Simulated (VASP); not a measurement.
```yaml
crystal:
  lattice:
    - [1.94059, -3.24030, 0.00000]
    - [1.94059, 3.24030, 0.00000]
    - [0.00000, 0.00000, 12.05538]
  atoms:
    - { symbol: La, position: [0.00000, 0.00000, 0.50000] }
    - { symbol: La, position: [0.00000, 0.00000, 0.00000] }
    - { symbol: La, position: [0.33333, 0.66667, 0.25000] }
    - { symbol: La, position: [0.68979, 0.35646, 0.75000] }
```

The base run (VASP): PBE GGA, plane waves, VASP's PBE PAW potentials (set 64). Numerical set-up: 400 eV cut-off, 8×8×3 Γ-centred mesh, first-order Methfessel-Paxton smearing of 0.10 eV, potentials La.

One setting is varied; ΔE counts from the most expensive setting. The base run took about 3 core-minutes. Times come from single runs on busy shared machines, so they are rough: good to a factor of about 2.

The pressure holds a Pulay error that falls with the cut-off, as the column shows.

| setting | cost over the base run | electronic steps | ΔE (meV/atom) | pressure (GPa) |
|---|---|---|---|---|
| ENCUT = 250 | [?] | 15 | [?] | [?] |
| ENCUT = 300 | within a factor of 2 | 15 | 6.4 | -0.65 |
| ENCUT = 350 | within a factor of 2 | 14 | 3.9 | -0.52 |
| base run | reference | 16 | 2.4 | -0.49 |
| ENCUT = 550 | within a factor of 2 | 14 | 1.0 | -0.48 |
| ENCUT = 650 | within a factor of 2 | 14 | 0.1 | -0.47 |
| ENCUT = 700 | about 2 times | 14 | 0.0 | -0.47 |

Problem. What belongs in the gaps?

Solution. 
- ENCUT = 250, cost over the base run: about 1/2
- ENCUT = 250, ΔE (meV/atom): 6.7
- ENCUT = 250, pressure (GPa): -0.72

Left out are runs that failed, have no time on record or changed the cell.

The compound is La in the dhcp structure. The cell was not relaxed at this level, it is distorted from the ideal structure.
